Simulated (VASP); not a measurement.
VASP 6.6.1 run: CsI

INCAR

```
GGA = ZZ
LREAL = .FALSE.
LCHARG = .FALSE.
NSW = 0
NELM = 54
LWAVE = .FALSE.
EDIFF = 1E-7
SIGMA = 0.02
ISIF = 2
PREC = Accurate
IBRION = -1
ISMEAR = -1
ENCUT = 520
LASPH = .TRUE.
NBANDS = 15
```

KPOINTS

```
KPOINTS created by Atomic Simulation Environment
0
Gamma
6 6 6
0 0 0
```

POSCAR

```
Cs I
 1.0000000000000000
     0.0000000000000000    3.8932108014808100    3.8932108014808100
     3.8932108014808100   -0.0000000000000000    3.8932108014808100
     3.8932108014808100    3.8932108014808100   -0.0000000000000000
 Cs  I
   1   1
Cartesian
 -0.0000000000000000 -0.0000000000000000 -0.0000000000000000
  3.8932108014808100  3.8932108014808100  3.8932108014808100
```

The recommended PBE PAW datasets give the neutral cell 16 valence electrons.

Command

```
mpirun -np 1 vasp_std
```

**Question.** How does this run end, and what does it give?

**Answer.** VASP stopped before the first electronic step.

Standard output (part)

```
POSCAR found type information on POSCAR CsI
 POSCAR found :  2 types and       2 ions
|     EEEEEEE  RRRRRR   RRRRRR   OOOOOOO  RRRRRR      ###     ###     ###     |
|     E        R     R  R     R  O     O  R     R     ###     ###     ###     |
|     E        R     R  R     R  O     O  R     R     ###     ###     ###     |
|     EEEEE    RRRRRR   RRRRRR   O     O  RRRRRR       #       #       #      |
|     E        R    R   R    R   O     O  R    R      ###     ###     ###     |
|     EEEEEEE  R     R  R     R  OOOOOOO  R     R     ###     ###     ###     |
|     Error: One of the selected functionals does not exist.                  |
|       ---->  I REFUSE TO CONTINUE WITH THIS SICK JOB ... BYE!!! <----       |
```

The fault: unknown functional word.

The VASP run behind this (2 atoms in its input) lasted 0.9 s of wall time on one MPI rank of Intel Xeon Platinum 8488C. The host was shared, so the time is rough.
